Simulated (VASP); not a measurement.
# HfTeSe5 (P4/mmm) in VASP: further runs

The runs below take HfTeSe5 through relaxation of cell and atoms, with PBE.

Everything below comes from runs of VASP 6.6.1. Logs are shortened: lines on timing, memory, paths and dates and some standing lists are left out, and cuts for length are marked.

**1. The crystal as given**

It takes space group P4/mmm (No. 123, tetragonal). Conventional cell: a = 4.884 Å, b = 4.884 Å, c = 7.842 Å, α = 90.00°, β = 90.00°, γ = 90.00°. Hf (site symmetry 4/mmm) is surrounded by 12 Se at 3.40 to 3.45 Å. Te (site symmetry 4/mmm) has 8 Se at 2.90 Å as nearest neighbours. Around Se (site symmetry 4/mmm) lie 8 Se at 3.40 Å and 4 Hf at 3.45 Å. Se (site symmetry 2mm) is surrounded by 2 Te at 2.90 Å and 1 Se at 3.11 Å.

The cell was built by a generator and needn't be a form met in nature.

**2. Relaxation of cell and atoms, PBE**

The input, INCAR:

```
SYSTEM = HfTeSe5
ALGO     = Fast           ! electronic algorithm
EDIFF    = 1E-4           ! SCF threshold, eV
EDIFFG   = -0.08          ! ionic threshold
ENCUT    = 520            ! plane-wave cutoff, eV
GGA      = PE             ! functional
IBRION   = 2              ! ionic algorithm
ISIF     = 3              ! what is computed and relaxed
ISMEAR   = 0              ! smearing method
LASPH    = .TRUE.         ! aspherical terms in the spheres
LCHARG   = .FALSE.        ! write CHGCAR
LREAL    = .FALSE.        ! projectors in reciprocal space
LWAVE    = .FALSE.        ! write WAVECAR
NELM     = 60             ! most SCF steps
NSW      = 24             ! ionic steps
PREC     = Normal         ! precision mode
SIGMA    = 0.15           ! smearing width, eV
```

The input, KPOINTS:

```
k-points
0
G
  3 3 2
  0 0 0
```

The input, POSCAR:

```
HfTeSe5
1.0
    4.8839707900      0.0000000000      0.0000000000
    0.0000000000      4.8839707900      0.0000000000
    0.0000000000      0.0000000000      7.8424043400
Hf Te Se
1 1 5
Direct
    0.0000000000      0.0000000000      0.0000000000
    0.0000000000      0.0000000000      0.5000000000
    0.5000000000      0.5000000000      0.0000000000
    0.5000000000      0.0000000000      0.6985684600
    0.0000000000      0.5000000000      0.3014315400
    0.5000000000      0.0000000000      0.3014315400
    0.0000000000      0.5000000000      0.6985684600
```

Potentials or basis: VASP PAW PBE potentials, release 64 (Hf_pv, Te, Se).

Launch:

```bash
$ cat potpaw_PBE.64/Hf_pv/POTCAR potpaw_PBE.64/Te/POTCAR potpaw_PBE.64/Se/POTCAR > POTCAR
$ mpirun -np 1 vasp_std > vasp.out
```

OUTCAR:

```text
SYSTEM = HfTeSe5
   EDIFF = 1E-4
   EDIFFG = -0.08
   ENCUT = 520
   GGA = PE
   IBRION = 2
   ISIF = 3
   ISMEAR = 0
   LASPH = .TRUE.
   LREAL = .FALSE.
   NELM = 60
   NSW = 24
   PREC = Normal

 ion  position               nearest neighbor table
   1  0.000  0.000  0.000-
   2  0.000  0.000  0.500-   4 2.90   5 2.90   6 2.90   7 2.90   5 2.90   7 2.90   4 2.90   6 2.90

   3  0.500  0.500  0.000-
   4  0.500  0.000  0.699-   2 2.90   2 2.90
   5  0.000  0.500  0.301-   2 2.90   2 2.90
   6  0.500  0.000  0.301-   2 2.90   2 2.90
   7  0.000  0.500  0.699-   2 2.90   2 2.90

  LATTYP: Found a simple tetragonal cell.
 ALAT       =     4.8839707900
 C/A-ratio  =     1.6057434979

  Lattice vectors:

 A1 = (   4.8839707900,   0.0000000000,   0.0000000000)
 A2 = (   0.0000000000,   4.8839707900,   0.0000000000)
 A3 = (   0.0000000000,   0.0000000000,   7.8424043400)

Analysis of symmetry for initial positions (statically):
=====================================================================
 Subroutine PRICEL returns:
 Original cell was already a primitive cell.

 Routine SETGRP: Setting up the symmetry group for a
 simple tetragonal supercell.

 Subroutine GETGRP returns: Found 16 space group operations
 (whereof 16 operations were pure point group operations)
 out of a pool of 16 trial point group operations.

The static configuration has the point symmetry D_4h.

Analysis of symmetry for dynamics (positions and initial velocities):
=====================================================================
 Subroutine PRICEL returns:
 Original cell was already a primitive cell.

 Routine SETGRP: Setting up the symmetry group for a
 simple tetragonal supercell.

 Subroutine GETGRP returns: Found 16 space group operations
 (whereof 16 operations were pure point group operations)
 out of a pool of 16 trial point group operations.

The dynamic configuration has the point symmetry D_4h.

 Subroutine INISYM returns: Found 16 space group operations
 (whereof 16 operations are pure point group operations),
 and found     1 'primitive' translations

----------------------------------------------------------------------------------------

                                     Primitive cell

  volume of cell :     187.0662

  direct lattice vectors                    reciprocal lattice vectors
     4.883970790  0.000000000  0.000000000     0.204751429  0.000000000  0.000000000
     0.000000000  4.883970790  0.000000000     0.000000000  0.204751429  0.000000000
     0.000000000  0.000000000  7.842404340     0.000000000  0.000000000  0.127511916

  length of vectors
     4.883970790  4.883970790  7.842404340     0.204751429  0.204751429  0.127511916

  position of ions in fractional coordinates (direct lattice)
     0.000000000  0.000000000  0.000000000
     0.000000000  0.000000000  0.500000000
     0.500000000  0.500000000  0.000000000
     0.500000000  0.000000000  0.698568460
     0.000000000  0.500000000  0.301431540
     0.500000000  0.000000000  0.301431540
     0.000000000  0.500000000  0.698568460

  ion indices of the primitive-cell ions
   primitive index   ion index
                 1           1
                 2           2
                 3           3
                 4           4
                 5           5
                 6           6
                 7           7

----------------------------------------------------------------------------------------

 KPOINTS: k-points

Automatic generation of k-mesh.
 Grid dimensions read from file:
 generate k-points for:    3    3    2

 Generating k-lattice:

  Cartesian coordinates                     Fractional coordinates (reciprocal lattice)
     0.068250476  0.000000000  0.000000000     0.333333333  0.000000000  0.000000000
     0.000000000  0.068250476  0.000000000     0.000000000  0.333333333  0.000000000
     0.000000000  0.000000000  0.063755958     0.000000000  0.000000000  0.500000000

  Length of vectors
     0.068250476  0.068250476  0.063755958

  Shift w.r.t. Gamma in fractional coordinates (k-lattice)
[... 43 lines left out ...]
   EMIN   =  10.00;   EMAX   =-10.00  energy-range for DOS
   EFERMI =   0.00;   METHOD = LEGACY
   ISMEAR =     0;   SIGMA  =   0.15  broadening in eV -4-tet -1-fermi 0-gaus
   EFERMI_NEDOS =   21; number of points for ismear=-14 and -15
   IALGO  =     68    algorithm
   IMIX   =      4    mixing-type and parameters
     AMIX     =   0.40;   BMIX     =  1.00
     AMIX_MAG =   1.60;   BMIX_MAG =  1.00
  volume/ion in A,a.u.               =      26.72       180.34
  Fermi-wavevector in a.u.,A,eV,Ry     =   1.025642  1.938182 14.312524  1.051941
  Thomas-Fermi vector in A             =   2.159493
   LORBIT       =      0    0 simple, 1 ext, 2 COOP (PROOUT), +10 PAW based schemes
   GGA     = PE    functional components
   LHFCALC =     F    Hartree Fock is set to
   AEXX    =    0.0000 exact exchange contribution
   IVDW    =     0    specifies the selected vdW correction
   LEPSILON=     F    determine dielectric tensor
   LRPA    =     F    only Hartree local field effects (RPA)
 conjugate gradient relaxation of ions
 non-spin polarized calculation
 RMM-DIIS sequential band-by-band and
 Gauss-broadening in eV      SIGMA  =   0.15
  energy-cutoff  :      520.00
  volume of cell :      187.07
 maximum number of plane-waves:      5051
   NGX = 19   NGY = 19   NGZ = 29

--------------------------------------- Ionic step        1  -------------------------------------------

 number of electron      45.9999974 magnetization

 Free energy of the ion-electron system (eV)
  ---------------------------------------------------
  ext. energy  EPLUGINS =         0.00000000
  ---------------------------------------------------
  free energy    TOTEN  =       -26.91731409 eV

  energy without entropy =      -26.79739149  energy(sigma->0) =      -26.85735279

 E-fermi :   3.9473     XC(G=0):  -9.5446

 val. band max:        3.9390812586   @ k =   0.3333   0.0000   0.5000
 cond. band min:       3.9587616857   @ k =   0.0000   0.0000   0.0000
 fundamental gap:      0.0196804270
 Fermi energy:         3.9472907474

 k-point     1 :       0.0000    0.0000    0.0000
  band No.  band energies     occupation
      1     -28.9246      2.00000
      2     -28.9246      2.00000
      3     -28.8473      2.00000
      4     -10.8746      2.00000
      5      -9.0705      2.00000
      6      -8.3935      2.00000
[... 285 lines left out ...]
  FREE ENERGIE OF THE ION-ELECTRON SYSTEM (eV)
  ---------------------------------------------------
  free  energy   TOTEN  =       -27.7630528701 eV

  energy  without entropy=      -27.6943786462  energy(sigma->0) =      -27.72871576

[... ionic steps 4 to 16 ...]

--------------------------------------- Ionic step       17  -------------------------------------------

 number of electron      46.0000022 magnetization

 E-fermi :   5.2608     XC(G=0): -10.0133

 val. band max:        5.1233775508   @ k =   0.3333   0.3333   0.0000
 cond. band min:       5.3601613641   @ k =   0.0000   0.0000   0.5000
 fundamental gap:      0.2367838133
 Fermi energy:         5.2608319185

 k-point     1 :       0.0000    0.0000    0.0000
  band No.  band energies     occupation
      1     -27.2634      2.00000
      2     -27.2634      2.00000
      3     -27.1652      2.00000
      4     -10.8879      2.00000
      5     -10.3221      2.00000
      6      -8.5801      2.00000
[... 248 lines left out ...]
  energy  without entropy=      -29.9022281788  energy(sigma->0) =      -29.92534234

--------------------------------------- Ionic step       19  -------------------------------------------

 number of electron      46.0000007 magnetization

 Free energy of the ion-electron system (eV)
  ---------------------------------------------------
  ext. energy  EPLUGINS =         0.00000000
  ---------------------------------------------------
  free energy    TOTEN  =       -29.95313456 eV

  energy without entropy =      -29.90766485  energy(sigma->0) =      -29.93039971

 E-fermi :   4.9599     XC(G=0):  -9.8954

 val. band max:        4.8353838266   @ k =   0.3333   0.3333   0.0000
 cond. band min:       5.0018163873   @ k =   0.0000   0.0000   0.5000
 fundamental gap:      0.1664325607
 Fermi energy:         4.9599246340

 k-point     1 :       0.0000    0.0000    0.0000
  band No.  band energies     occupation
      1     -27.6289      2.00000
      2     -27.6289      2.00000
      3     -27.5305      2.00000
      4     -10.9126      2.00000
      5     -10.3547      2.00000
      6      -8.6887      2.00000
[... 203 lines left out ...]
  FREE ENERGIE OF THE ION-ELECTRON SYSTEM (eV)
  ---------------------------------------------------
  free  energy   TOTEN  =       -29.9531345625 eV

  energy  without entropy=      -29.9076648517  energy(sigma->0) =      -29.93039971

 reached required accuracy - stopping structural energy minimisation
```

It took 8.2 min on 1 thread of Intel Xeon Platinum 8259CL at 2.50GHz (Skylake/Cascade Lake), shared host; peak memory 0.22 GiB.

Results:

```yaml
Free_energy: -29.9531 eV
Relaxed_volume: 24.16 Å³/atom
Relaxed_cell: a = 3.932 Å, b = 3.932 Å, c = 10.942 Å, α = 90.00°, β = 90.00°, γ = 90.00°
Space_group_after_relaxing_to_0.05_Å: P4/mmm (No. 123)
Energy_gained_by_relaxing: 433.7 meV/atom
Ionic_steps: 19
Pressure_after_relaxing: -0.2 GPa
Largest_force_after_relaxing: 0.068 eV/Å
Band_gap_on_the_k_mesh: none (metal or under the smearing width)
```

Forces in eV/Å, atoms in the order of the input:
```
Hf   0.000  0.000  0.000
Te   0.000  0.000  0.000
Se   0.000  0.000  0.000
Se   0.000  0.000 -0.068
Se   0.000  0.000  0.068
Se   0.000  0.000  0.068
Se   0.000  0.000 -0.068
```

Stress tensor (GPa, compression positive):
```
-0.24  0.00  0.00
 0.00 -0.24  0.00
 0.00  0.00 -0.05
```

Step by step:
| step | energy change (eV) | largest force (eV/Å) | pressure (GPa) | volume (Å³) |
| --- | --- | --- | --- | --- |
| 1 | 0.0000 | 0.9887 | -5.82 | 187.07 |
| 2 | -0.8141 | 1.5930 | 1.06 | 161.95 |
| 3 | -0.8457 | 1.6585 | 3.30 | 156.80 |
| 4 | -1.4163 | 1.1386 | 5.33 | 151.44 |
| 5 | -1.6421 | 0.7216 | 7.86 | 146.86 |
| 6 | -2.2432 | 0.4223 | -0.71 | 162.36 |
| 7 | -2.2637 | 0.3838 | -2.59 | 167.06 |
| 8 | -2.4457 | 0.2953 | -2.29 | 166.28 |
| 9 | -2.7226 | 0.0167 | -0.25 | 162.67 |
| 10 | -2.1115 | 0.6359 | 13.33 | 150.44 |
| 11 | -2.8415 | 0.2673 | 1.36 | 160.68 |
| 12 | -2.8133 | 0.5108 | 5.98 | 156.03 |
| 13 | -2.9023 | 0.4448 | 3.54 | 158.22 |
| 14 | -2.9882 | 0.2853 | 2.62 | 161.68 |
| 15 | -2.9985 | 0.2068 | 2.37 | 163.07 |
| 16 | -2.9938 | 0.0924 | 2.04 | 165.76 |
| 17 | -2.9984 | 0.1423 | 2.19 | 164.44 |
| 18 | -3.0311 | 0.0963 | 0.89 | 167.14 |
| 19 | -3.0358 | 0.0679 | -0.18 | 169.15 |

Final structure:
```
CELL_PARAMETERS angstrom
3.93174 0.00000 0.00000
0.00000 3.93174 0.00000
0.00000 0.00000 10.94193
ATOMIC_POSITIONS crystal
Hf 0.00000 0.00000 0.00000
Te 0.00000 0.00000 0.50000
Se 0.50000 0.50000 0.00000
Se 0.50000 0.00000 0.77355
Se 0.00000 0.50000 0.22645
Se 0.50000 0.00000 0.22645
Se 0.00000 0.50000 0.77355
```

Levels at points of the mesh, in eV from the Fermi level:
| k point | band 18 | band 19 | band 20 | band 21 | band 22 | band 23 | band 24 | band 25 | band 26 | band 27 |
| --- | --- | --- | --- | --- | --- | --- | --- | --- | --- | --- |
| (0.00, 0.00, 0.00) | -2.39 | -1.80 | -0.43 | 0.16 | 0.17 | 0.17 | 0.50 | 0.84 | 0.84 | 1.01 |
| (0.00, 0.00, 0.50) | -2.37 | -0.92 | -0.48 | -0.47 | 0.04 | 0.04 | 0.16 | 0.94 | 0.94 | 1.02 |

Caveat: the k mesh is coarse (spacing up to 0.43 Å⁻¹), so the values aren't converged; this functional lacks dispersion, which binds the layers, so the pressure and a relaxed spacing across them are unreliable; the relaxation stopped at a loose force limit of 0.08 eV/Å, so its end isn't a converged minimum.

**3. Relaxation of cell and atoms, PBE**

This run uses another cell than the first one, of 26.93 Å³/atom, 1.008 times its volume.

INCAR is that of step 2.

The input, KPOINTS:

```
k-points
0
G
  3 3 3
  0 0 0
```

The input, POSCAR:

```
HfTeSe5
1.0
    6.8643139200      0.0000000000      0.0000000000
   -3.4321569600      5.9446702400      0.0000000000
    0.0000000000      0.0000000000      4.6194031200
Hf Te Se
1 1 5
Direct
    0.0000000000      0.0000000000      0.0000000000
    0.0000000000      0.0000000000      0.5000000000
    0.3333333300      0.6666666700      0.0000000000
    0.6666666700      0.3333333300      0.0000000000
    0.5000000000      0.0000000000      0.0000000000
    0.0000000000      0.5000000000      0.0000000000
    0.5000000000      0.5000000000      0.0000000000
```

Potentials or basis: VASP PAW PBE potentials, release 64 (Hf_pv, Te, Se).

Launch:

```bash
$ cat potpaw_PBE.64/Hf_pv/POTCAR potpaw_PBE.64/Te/POTCAR potpaw_PBE.64/Se/POTCAR > POTCAR
$ mpirun -np 1 vasp_std > vasp.out
```

Run time: 5.3 min. Hardware: 1 thread of Intel Xeon Platinum 8259CL at 2.50GHz (Skylake/Cascade Lake), shared host; peak memory 0.23 GiB.

The run converged. Its results:

```yaml
Free_energy: -26.5049 eV
Relaxed_volume: 46.61 Å³/atom
Relaxed_cell: a = 8.387 Å, b = 8.387 Å, c = 5.356 Å, α = 90.00°, β = 90.00°, γ = 120.00°
Space_group_after_relaxing_to_0.05_Å: P6/mmm (No. 191)
Energy_gained_by_relaxing: 2054.7 meV/atom
Ionic_steps: 7
Pressure_after_relaxing: 0.2 GPa
Band_gap_on_the_k_mesh: none (metal or under the smearing width)
```

Stress tensor (GPa, compression positive):
```
0.23 0.00 0.00
0.00 0.23 0.00
0.00 0.00 0.12
```

The path:
```csv
step,energy change (eV),largest force (eV/Å),pressure (GPa),volume (Å³)
1,0.0000,0.0000,52.54,188.50
2,-9.3395,0.0000,-4.31,542.56
3,-14.2720,0.0000,-0.02,329.18
4,-14.3290,0.0000,0.22,325.85
5,-14.3260,0.0000,0.51,322.61
6,-14.3830,0.0000,0.18,326.58
7,-14.3831,0.0000,0.19,326.29
```

Final structure:
```yaml
crystal:
  lattice:
    - [8.38696, 0.00000, 0.00000]
    - [-4.19348, 7.26332, 0.00000]
    - [0.00000, 0.00000, 5.35632]
  atoms:
    - { symbol: Hf, position: [0.00000, 0.00000, 0.00000] }
    - { symbol: Te, position: [0.00000, 0.00000, 0.50000] }
    - { symbol: Se, position: [0.33333, 0.66667, 0.00000] }
    - { symbol: Se, position: [0.66667, 0.33333, 0.00000] }
    - { symbol: Se, position: [0.50000, 0.00000, 0.00000] }
    - { symbol: Se, position: [0.00000, 0.50000, 0.00000] }
    - { symbol: Se, position: [0.50000, 0.50000, 0.00000] }
```

Levels at points of the mesh, in eV from the Fermi level:
```tsv
k point	band 20	band 21	band 22	band 23	band 24	band 25	band 26	band 27
(0.00, 0.00, 0.00)	-1.18	-1.13	-0.97	-0.97	-0.56	0.09	0.09	0.37
```

Caveat: the k mesh is coarse (spacing up to 0.45 Å⁻¹), so the values aren't converged; the volume moved by over 15 % at a fixed basis, so the end points are rough; the relaxation stopped at a loose force limit of 0.08 eV/Å, so its end isn't a converged minimum.

**4. Relaxation of cell and atoms, PBE**

This run uses another cell than the first one, of 27.14 Å³/atom, 1.016 times its volume.

INCAR is that of step 3.

KPOINTS is that of step 3.

The input, POSCAR:

```
HfTeSe5
1.0
    3.6154698700      2.0873925000      4.1958634300
   -3.6154698700      2.0873925000      4.1958634300
    0.0000000000     -4.1747850000      4.1958634300
Hf Te Se
1 1 5
Direct
    0.0000000000      0.0000000000      0.0000000000
    0.5000000000      0.5000000000      0.5000000000
    0.0000000000      0.0000000000      0.5000000000
    0.5000000000      0.0000000000      0.0000000000
    0.0000000000      0.5000000000      0.0000000000
    0.2697414700      0.2697414700      0.2697414700
    0.7302585300      0.7302585300      0.7302585300
```

Launch:

```bash
$ cat potpaw_PBE.64/Hf_pv/POTCAR potpaw_PBE.64/Te/POTCAR potpaw_PBE.64/Se/POTCAR > POTCAR
$ mpirun -np 1 vasp_std > vasp.out
```

Run time: 6.7 min. Hardware: 1 thread of Intel Xeon Platinum 8259CL at 2.50GHz (Skylake/Cascade Lake), shared host; peak memory 0.23 GiB.

It converged, with:

```yaml
Free_energy: -30.2891 eV
Relaxed_volume: 29.83 Å³/atom
Relaxed_cell: a = 5.939 Å, b = 5.939 Å, c = 5.939 Å, α = 87.35°, β = 87.35°, γ = 87.35°
Space_group_after_relaxing_to_0.05_Å: R-3m (No. 166)
Energy_gained_by_relaxing: 168.7 meV/atom
Ionic_steps: 16
Pressure_after_relaxing: 0.1 GPa
Band_gap_on_the_k_mesh: none (metal or under the smearing width)
```

Forces on the atoms (eV/Å):
```
Hf   0.000  0.000  0.000
Te   0.000  0.000  0.000
Se   0.000  0.000  0.000
Se   0.000  0.000  0.000
Se   0.000  0.000  0.000
Se   0.000  0.000  0.003
Se   0.000  0.000 -0.003
```

The path:
```
step  energy change (eV)  largest force (eV/Å)  pressure (GPa)  volume (Å³)
   1              0.0000                2.4691            1.59       189.99
   2             -0.8374                0.7389           -1.19       197.14
   3             -0.9461                0.4405           -1.65       200.67
   4             -0.9479                0.2318           -1.68       200.13
   5             -0.9718                0.7945            1.33       191.66
   6             -0.9935                0.5291            0.11       195.02
   7             -1.0159                0.2945            0.31       194.50
   8             -1.0300                0.1178            0.82       193.57
   9             -1.0435                0.1244            0.77       194.60
  10             -1.0812                0.1261            0.34       197.64
  11             -1.1438                0.1290           -0.23       203.59
  12             -1.1670                0.3527           -0.26       214.94
  13             -1.1717                0.1391           -0.50       208.69
  14             -1.1733                0.1597           -0.49       209.84
  15             -1.1744                0.1281            0.68       207.84
  16             -1.1812                0.0027            0.11       208.78
```

Final structure:
```cif
data_structure
_symmetry_space_group_name_H-M 'P 1'
_symmetry_Int_Tables_number 1
_cell_length_a 5.9386
_cell_length_b 5.9386
_cell_length_c 5.9386
_cell_angle_alpha 87.354
_cell_angle_beta 87.354
_cell_angle_gamma 87.354
_cell_volume 208.78
loop_
_atom_site_label
_atom_site_type_symbol
_atom_site_fract_x
_atom_site_fract_y
_atom_site_fract_z
_atom_site_occupancy
Hf1 Hf 0.00000 0.00000 0.00000 1
Te1 Te 0.50000 0.50000 0.50000 1
Se1 Se 0.00000 0.00000 0.50000 1
Se2 Se 0.50000 0.00000 0.00000 1
Se3 Se 0.00000 0.50000 0.00000 1
Se4 Se 0.26027 0.26027 0.26027 1
Se5 Se 0.73973 0.73973 0.73973 1
```

Levels at points of the mesh, in eV from the Fermi level:
```tsv
k point	band 19	band 20	band 21	band 22	band 23	band 24	band 25	band 26	band 27
(0.00, 0.00, 0.00)	-2.20	-2.18	-1.72	-0.70	-0.70	-0.18	-0.18	-0.04	0.18
```

Caveat: the k mesh is coarse (spacing up to 0.37 Å⁻¹), so the values aren't converged; the relaxation stopped at a loose force limit of 0.08 eV/Å, so its end isn't a converged minimum.
